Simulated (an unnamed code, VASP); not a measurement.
## Cross-check of HC212N3 between VASP and the unnamed code

Wanted: the spread between two codes on one cell, functional and k mesh. Of the first pair: The structure shown is the start of the unnamed-code relaxation below; VASP solves that cell, so the two are compared at the walk's first step.

Main program and level: unnamed code; plane waves, with VASP 6.6.1 beside it; PBEsol.

## 1. The structure

The cell holds 216 atoms: 212 C, 3 N and 1 H. Its edges and angles: a = 10.661 Å, b = 10.661 Å, c = 10.661 Å, α = 90.0°, β = 90.0°, γ = 90.0°. It derives from C (C (Fd-3m)). Nearest the centre at fractional (0.417, 0.417, 0.417): H216 at 0.39 Å, C105 at 1.55 Å, N213 at 1.55 Å, N214 at 1.57 Å, N215 at 1.57 Å, C108 at 2.47 Å, C102 at 2.48 Å, C40 at 2.49 Å.

## 2. The unnamed code: relaxation, PBEsol

The unnamed code runs on its default PAW (the set named soft_2) files.

The two programs are compared at the cell with which this relaxation starts, whose forces are those of its first step.

Contents of input.yaml:

```yaml
crystal:
  lattice:
    - [3.553803, 0.0, 0.0]
    - [0.0, 3.553803, 0.0]
    - [0.0, 0.0, 3.553803]
  atoms:
    - { symbol: C, position: [0.0, 0.0, 0.0] }
    - { symbol: C, position: [0.0, 0.5, 0.5] }
    - { symbol: C, position: [0.5, 0.0, 0.5] }
    - { symbol: C, position: [0.5, 0.5, 0.0] }
    - { symbol: C, position: [0.25, 0.25, 0.25] }
    - { symbol: C, position: [0.25, 0.75, 0.75] }
    - { symbol: C, position: [0.75, 0.25, 0.75] }
    - { symbol: C, position: [0.75, 0.75, 0.25] }
  supercell: [3, 3, 3]
  defects:
    - { vacancy: 108 }
    - { substitution: { at: 104, symbol: "N" } }
    - { substitution: { at: 105, symbol: "N" } }
    - { substitution: { at: 106, symbol: "N" } }
    - { interstitial: { symbol: H, position: [0.440431, 0.440431, 0.392902] } }
basis:
  ecutwfc: 420
  xc_grid: 2
hamiltonian:
  xc: pbesol
kpoints:
  mp_grid: { grid: [1, 1, 1] }
scf:
  occupations: { method: fermi_dirac, width: 0.01 }
  max_iter: 80
output:
  forces: true
  charged_corrections:
    epsilon: 5.87
    static_epsilon: 5.87
    defect_position: [0.416667, 0.416667, 0.416667]
relax:
  f_tol: 0.01
  max_steps: 80
  random_displacement: { amplitude: 0.05, seed: 7 }
checkpoint:
  write: "../q0.relax_smeared.run"
  compress: false
  write_wavefunctions: true
  write_every: 100000
```

Command:

```sh
$ dft run input.yaml --threads 4 --pin off --max-ram 14131MiB --backend cpu --events-out ev --progress --plain --runs-dir out
```

Numbers of over 12 decimals in the logs are rounded to 6 here.

Output:

```text
Engine: dft, aarch64-unknown-linux-gnu
Pseudopotentials: kind: paw
Pseudopotential: C, paw, valence charge 4, recommended cutoff 420 eV (normal), C.paw
Pseudopotential: N, paw, valence charge 5, recommended cutoff 420 eV (normal), N.paw
Pseudopotential: H, paw, valence charge 1, recommended cutoff 420 eV (normal), H.paw
Functional definition: PBEsol
  exchange = pbesol_x
  correlation = pbesol_c
Crystal: 216 atoms, lattice volume = 1211.836 Å³
Basis set: ecut = 420 eV, 23703 PW (Γ), exchange–correlation on 144×144×144 points (8 copies of the dense FFT grid, shifted against one another)
Bands: 648, of which v1, the nominal top of the filled ones, is band 432 counted from 1 (431 counted from 0)
Symmetry: 1 space group operations
k-points: 1
Non-local potential: C, projectors of the file, l = 0: 2, l = 1: 2, l = 2: 1
Non-local potential: N, projectors of the file, l = 0: 2, l = 1: 2, l = 2: 1
Non-local potential: H, projectors of the file, l = 0: 2, l = 1: 1
PAW form: soft (Blöchl's): semilocal exchange-correlation on the pseudo side does not see the compensation charge
PAW frozen core: C, regenerated for the run's functional, and the local potential with it (the file was generated under x = pbe(κ = 0.804, μ = 0.219515), c = pbe(β = 0.066725))
PAW frozen core: N, regenerated for the run's functional, and the local potential with it (the file was generated under x = pbe(κ = 0.804, μ = 0.219515), c = pbe(β = 0.066725))
PAW one-centre angular grid: C, 110 points (default); XC on 64 Gauss nodes
PAW one-centre angular grid: N, 110 points (default); XC on 64 Gauss nodes
PAW one-centre angular grid: H, 110 points (default); XC on 64 Gauss nodes
Initial density: superposition of atomic densities (neutral atoms: chi_scale 0, normalization atom), corrected by the library's trained network
Initial wavefunctions: pseudopotential atomic-orbital guess
Functional: x = pbesol(κ = 0.804, μ = 0.123457), c = pbesol(β = 0.046)
SCF iter   1: F=—  HF=-53427.222948 eV  |F-HF|=—  |Δ(HF+E_count)|=         —  Δρ=6.57e-3  dr2=8.20e-1  ethr=1.77e-3  ⟨swp⟩=5.0  Hψ=2639  notcnv=0  defer=132
preconditioner: auto → Resta (q_TF=auto, 2.579 Å⁻¹)  ε∞=4.4  [insulator: Δε(μ)=3.358 eV  Ē_g=16.939 eV  σ=0.010 eV  W_gap=1.00  n_scr=364 (ndim 8)  ℏωp=31.4 eV  f_vac=0.000  D(μ)=0.00/eV (n_scr^D=0)  ε∞_Penn≈4.4]
SCF iter   2: F=—  HF=-53427.057175 eV  |F-HF|=—  |Δ(HF+E_count)|=   1.66e-1  Δρ=3.58e-3  dr2=1.51e-1  ethr=9.49e-5  ⟨swp⟩=2.0  Hψ=804  notcnv=0  defer=210
SCF iter   3: F=—  HF=-53427.020532 eV  |F-HF|=—  |Δ(HF+E_count)|=   3.66e-2  Δρ=9.25e-4  dr2=1.05e-2  ethr=1.75e-5  ⟨swp⟩=2.0  Hψ=875  notcnv=0  defer=210
SCF iter   4: F=—  HF=-53427.019526 eV  |F-HF|=—  |Δ(HF+E_count)|=   1.01e-3  Δρ=2.97e-4  dr2=7.08e-4  ethr=1.22e-6  ⟨swp⟩=2.0  Hψ=875  notcnv=0  defer=210
SCF iter   5: F=—  HF=-53427.023096 eV  |F-HF|=—  |Δ(HF+E_count)|=   3.57e-3  Δρ=8.64e-5  dr2=4.26e-5  ethr=8.20e-8  ⟨swp⟩=2.0  Hψ=1079  notcnv=0  defer=210
SCF iter   6: F=—  HF=-53427.023122 eV  |F-HF|=—  |Δ(HF+E_count)|=   2.58e-5  Δρ=1.83e-5  dr2=2.55e-6  ethr=4.93e-9  ⟨swp⟩=2.0  Hψ=870  notcnv=0  defer=210
SCF iter   7: F=-53427.023123 eV  HF=-53427.023123 eV  |F-HF|=2.77e-8  |Δ(HF+E_count)|=   6.40e-7  Δρ=3.69e-6  dr2=9.21e-8  ethr=2.89e-10  ⟨swp⟩=3.0  Hψ=1515  notcnv=0
SCF 1 converged in 7 iterations: F = -53427.023123 eV  dr2 = 9.21e-8
  greatest PAW one-centre occupation: 0.787 electrons in one spin orbital (limit 2), on the N atom at site 104 (counted from 0), in its partial waves of l = 0
relax step   1: F+E_penalty+E_count = -53427.02312255 eV  Δ(F+E_penalty+E_count) = +0.000e0 eV  max|allowed force component| = 3.670e0 eV/Å  Δτ_max = 0.0000 Å  (7 SCF iters, dr2 threshold 2.50e-6 eV, accepted)
Initial density: handed on by an earlier stage of this run
Initial wavefunctions: those handed on with the density
iter 1 solved again at ethr=1.87e-4 eV; its pass at ethr=3.10e-3 eV (dr2=1.61e0 eV) is discarded
SCF iter   1: F=—  HF=-53438.224060 eV  |F-HF|=—  |Δ(HF+E_count)|=         —  Δρ=1.56e-2  dr2=1.61e0  ethr=1.87e-4  ⟨swp⟩=1.0  Hψ=3044  notcnv=0  defer=81
preconditioner: auto → Resta (q_TF=auto, 2.579 Å⁻¹)  ε∞=4.4  [insulator: Δε(μ)=3.692 eV  Ē_g=17.010 eV  σ=0.010 eV  W_gap=1.00  n_scr=364 (ndim 8)  ℏωp=31.4 eV  f_vac=0.000  D(μ)=0.00/eV (n_scr^D=0)  ε∞_Penn≈4.4]
SCF iter   2: F=—  HF=-53437.833235 eV  |F-HF|=—  |Δ(HF+E_count)|=   3.91e-1  Δρ=7.64e-3  dr2=3.18e-1  ethr=1.87e-4  ⟨swp⟩=2.0  Hψ=718  notcnv=0  defer=81
SCF iter   3: F=—  HF=-53437.749195 eV  |F-HF|=—  |Δ(HF+E_count)|=   8.40e-2  Δρ=1.34e-3  dr2=1.19e-2  ethr=3.68e-5  ⟨swp⟩=2.0  Hψ=796  notcnv=0  defer=209
SCF iter   4: F=—  HF=-53437.752078 eV  |F-HF|=—  |Δ(HF+E_count)|=   2.88e-3  Δρ=2.98e-4  dr2=7.08e-4  ethr=1.38e-6  ⟨swp⟩=2.0  Hψ=1079  notcnv=0  defer=210
[...]
- { symbol: C, position: [0.583189, 0.413417, 0.582994] }
    - { symbol: C, position: [0.584104, 0.584105, 0.415664] }
    - { symbol: C, position: [0.335256, 0.335254, 0.664647] }
    - { symbol: C, position: [0.333416, 0.500234, 0.833462] }
    - { symbol: C, position: [0.500237, 0.333414, 0.833461] }
    - { symbol: C, position: [0.498572, 0.498569, 0.664873] }
    - { symbol: C, position: [0.416869, 0.416866, 0.749902] }
    - { symbol: C, position: [0.416777, 0.583366, 0.916785] }
    - { symbol: C, position: [0.583367, 0.416775, 0.916785] }
    - { symbol: C, position: [0.582843, 0.582840, 0.748939] }
    - { symbol: C, position: [0.333519, 0.666545, 0.00038634] }
    - { symbol: C, position: [0.333519, 0.833196, 0.167038] }
    - { symbol: C, position: [0.499919, 0.667655, 0.165927] }
    - { symbol: C, position: [0.500017, 0.833658, -7.595140042274239e-5] }
    - { symbol: C, position: [0.416914, 0.750470, 0.083113] }
    - { symbol: C, position: [0.416777, 0.916797, 0.250217] }
    - { symbol: C, position: [0.583600, 0.750380, 0.249986] }
    - { symbol: C, position: [0.583482, 0.916994, 0.083582] }
    - { symbol: C, position: [0.334284, 0.665764, 0.334492] }
    - { symbol: C, position: [0.333435, 0.833628, 0.500149] }
    - { symbol: C, position: [0.499091, 0.665762, 0.499300] }
    - { symbol: C, position: [0.500168, 0.833482, 0.333417] }
    - { symbol: C, position: [0.416790, 0.750052, 0.416794] }
    - { symbol: C, position: [0.416823, 0.916922, 0.583370] }
[...]
- { symbol: C, position: [0.666365, 0.666363, 0.666471] }
    - { symbol: C, position: [0.666752, 0.833330, 0.833404] }
    - { symbol: C, position: [0.833332, 0.666750, 0.833404] }
    - { symbol: C, position: [0.833347, 0.833344, 0.666785] }
    - { symbol: C, position: [0.749917, 0.749915, 0.750006] }
    - { symbol: C, position: [0.750124, 0.916761, 0.916821] }
    - { symbol: C, position: [0.916763, 0.750122, 0.916820] }
    - { symbol: C, position: [0.916836, 0.916834, 0.750103] }
    - { symbol: H, position: [0.446126, 0.446130, 0.387456] }
```

The job ended after 2.2 min (4 threads of Arm Neoverse V1, shared host; peak memory 2.5 GiB).

## 3. VASP: single point, PBEsol, start cell, pair 1

The same cell, functional, mesh and smearing now go to VASP, with its own data sets.

Lines of VASP's logs that name or quote its potential files are left out.

Contents of INCAR:

```
SYSTEM = HC212N3
PREC = Accurate
ENCUT = 520
EDIFF = 1E-06
NELM = 120
ISMEAR = -1
SIGMA = 0.01
LREAL = Auto
ALGO = Normal
GGA = PS
NBANDS = 583
LORBIT = 11
LWAVE = .FALSE.
LCHARG = .FALSE.
ISIF = 2
LASPH = .TRUE.
GGA_COMPAT = .FALSE.
EFERMI = MIDGAP
```

Contents of POSCAR:

```
HC212N3
1.0
   10.6614090000      0.0000000000      0.0000000000
    0.0000000000     10.6614090000      0.0000000000
    0.0000000000      0.0000000000     10.6614090000
C N H
212 3 1
Direct
    0.0010767808      0.9967648741      0.9967799753
    0.0030247409      0.1672007893      0.1631227167
[... 9 atom lines left out ...]
    0.1664699291      0.1626209069      0.3309695745
[... 3 atom lines left out ...]
    0.2500178916      0.2521376865      0.4124923826
[... 10 atom lines left out ...]
    0.1712925562      0.3341049011      0.1666887557
[... 3 atom lines left out ...]
    0.2461909115      0.4169777184      0.2472818555
[... 3 atom lines left out ...]
    0.1654167850      0.3300142598      0.5030684969
    0.1662410663      0.4977127320      0.3374054030
    0.0838048704      0.4189102960      0.4207578942
[... 1 atom line left out ...]
    0.2459312836      0.4179321889      0.5813742818
    0.2490994389      0.5787341992      0.4168438712
[... 3 atom lines left out ...]
    0.1632961459      0.4996921139      0.6634201915
[... 14 atom lines left out ...]
    0.1684751987      0.6629606837      0.4977663834
[... 18 atom lines left out ...]
    0.4124704343      0.2489293864      0.2482000268
[... 3 atom lines left out ...]
    0.3342872410      0.1622775189      0.4986510695
[... 1 atom line left out ...]
    0.5025288871      0.1627388087      0.3329198795
    0.4155744330      0.0870525650      0.4193064913
    0.4206262043      0.2492996939      0.5857469683
[... 1 atom line left out ...]
    0.5817873604      0.2502322160      0.4122450419
[... 3 atom lines left out ...]
    0.5039454916      0.1665893317      0.6692007595
[... 5 atom lines left out ...]
    0.3292525406      0.5022812651      0.1662956557
    0.4979880239      0.3313745866      0.1629104558
[... 1 atom line left out ...]
    0.4174636767      0.4120451621      0.0833644033
    0.4133801639      0.5811575187      0.2525413855
    0.5850549397      0.4172895909      0.2456823484
[... 1 atom line left out ...]
    0.5003514076      0.5038884635      0.3359315828
    0.4197076578      0.5859482551      0.5809024867
    0.5860275129      0.4184130822      0.5867517136
    0.5811628651      0.5804405403      0.4136807808
    0.3353142160      0.3352047558      0.6704835168
[... 2 atom lines left out ...]
    0.4980927943      0.4964439503      0.6642768325
    0.4138970750      0.4152670627      0.7464836965
[... 5 atom lines left out ...]
    0.4971527685      0.6637812132      0.1643083949
[... 5 atom lines left out ...]
    0.3336547730      0.6713280580      0.3329303847
[... 1 atom line left out ...]
    0.4990966016      0.6626383999      0.4977749189
[... 1 atom line left out ...]
    0.4213105416      0.7506142012      0.4164391405
[... 20 atom lines left out ...]
    0.6640418729      0.1639491553      0.5027785727
[... 15 atom lines left out ...]
    0.6689442268      0.5013357053      0.1705425615
[... 6 atom lines left out ...]
    0.6677562037      0.3300222325      0.3364708173
    0.6682125224      0.4971796880      0.4965867082
[... 2 atom lines left out ...]
    0.7479499192      0.4158741119      0.4125238043
[... 3 atom lines left out ...]
    0.6696778071      0.3369284491      0.6666194872
[... 15 atom lines left out ...]
    0.6663624855      0.6619980530      0.3336582435
[... 15 atom lines left out ...]
    0.3289157184      0.3345106636      0.3343787861
    0.3329648079      0.4993799600      0.5046340498
    0.5019401282      0.3290835198      0.4995883752
    0.4375022101      0.4387913455      0.3961774658
```

Contents of KPOINTS:

```
Automatic mesh
0
Gamma
1 1 1
0 0 0
```

Potentials, in the order of the species: C, N and H (PBE family, release 64).

Command:

```sh
$ export OMP_NUM_THREADS=3
$ mpirun -np 1 vasp_gam
```

Output:

```text
[banner, memory and clock lines left out]
running    1 mpi-ranks, on    1 nodes
[...]
Offloading initialized ...    1 GPUs detected
[...]
|                                                                             |
|               ----> ADVICE to this user running VASP <----                  |
|                                                                             |
|     You enforced a specific xc type in the INCAR file but a different       |
|     [... a line on the potential file left out ...]
|     I HOPE YOU KNOW WHAT YOU ARE DOING!                                     |
|                                                                             |

 LDA part: xc-table for (Slater+PW92), standard interpolation
 POSCAR, INCAR and KPOINTS ok, starting setup
[...]
entering main loop
       N       E                     dE             d eps       ncg     rms          rms(c)
DAV:   1     0.612358367894E+04    0.61236E+04   -0.52726E+05  1166   0.155E+03
DAV:   2    -0.151087113667E+04   -0.76345E+04   -0.71272E+04  1525   0.355E+02
DAV:   3    -0.211271510188E+04   -0.60184E+03   -0.59482E+03  1468   0.953E+01
DAV:   4    -0.212681047598E+04   -0.14095E+02   -0.14018E+02  1444   0.159E+01
[...]
DAV:  13    -0.205192840422E+04   -0.20783E-04   -0.69402E-05  1452   0.130E-02    0.128E-02
DAV:  14    -0.205192840540E+04   -0.11827E-05   -0.92755E-06  1412   0.427E-03    0.657E-03
DAV:  15    -0.205192840486E+04    0.54183E-06   -0.10244E-06   884   0.161E-03
   1 F= -.20519284E+04 E0= -.20519284E+04  d E =0.000000E+00
```

Hardware: 1 × NVIDIA H100 80GB HBM3 (shared with other runs) with 1 MPI rank × 3 threads of AMD EPYC 7R13 (Zen 3), shared host.

Parts of OUTCAR (step 3):

```text
  FREE ENERGIE OF THE ION-ELECTRON SYSTEM (eV)
  ---------------------------------------------------
  free  energy   TOTEN  =     -2051.9284048572 eV

  energy  without entropy=    -2051.9284048572  energy(sigma->0) =    -2051.92840486
```

The run ends at a pressure of 3.15 GPa, with forces up to 4.2 eV/Å.

## 4. Side by side

Known differences besides the potentials themselves: the cutoff is 420 eV in the unnamed code and 520 eV in VASP (PREC = Accurate, projectors in real space); the unnamed code makes its cores anew for this functional, VASP keeps those of its PBE data sets. Total energies have different zeros and are not compared.

Forces on 10 of the 216 atoms, those with the largest forces and the largest differences (eV/Å; atoms numbered as in POSCAR):

```csv
atom,"unnamed code x, y, z","VASP x, y, z"
C7,"1.876, -2.745, -2.214","1.892, -2.759, -2.224"
C16,"-0.056, -1.265, 1.068","-0.061, -1.285, 1.098"
C55,"2.579, 2.855, 1.145","2.586, 2.866, 1.144"
C85,"2.115, -3.015, -1.947","2.138, -3.031, -1.956"
C106,"-3.077, -1.933, 1.245","-3.086, -1.946, 1.257"
C122,"1.326, 3.156, 1.492","1.342, 3.165, 1.496"
C134,"1.373, 3.670, -0.099","1.382, 3.693, -0.102"
C143,"0.287, 0.364, -2.615","0.283, 0.358, -2.651"
C189,"-2.773, 1.763, 2.069","-2.805, 1.775, 2.073"
H216,"1.356, 1.178, -1.086","1.333, 1.154, -1.065"
```

The forces differ by 12 meV/Å r.m.s., which is 0.8 % of the r.m.s. force of 1.517 eV/Å (both taken over all components).

(Continued in part 2 of 2.)

[Lines on the potential files, build, host, timing and source positions are cut from VASP's logs without a mark.]

[Logs are printed without paths, hosts, clocks, repeated set-up lines and the standing remarks that a program may print on its own settings, such as how far it seeks lower states.]

[Hosts, paths, dates, database ids (printed as entryN), source tags and the programs' standing remarks are cut or masked in the printed files.]

[VASP runs that did not converge can be left out without a line of their own.]
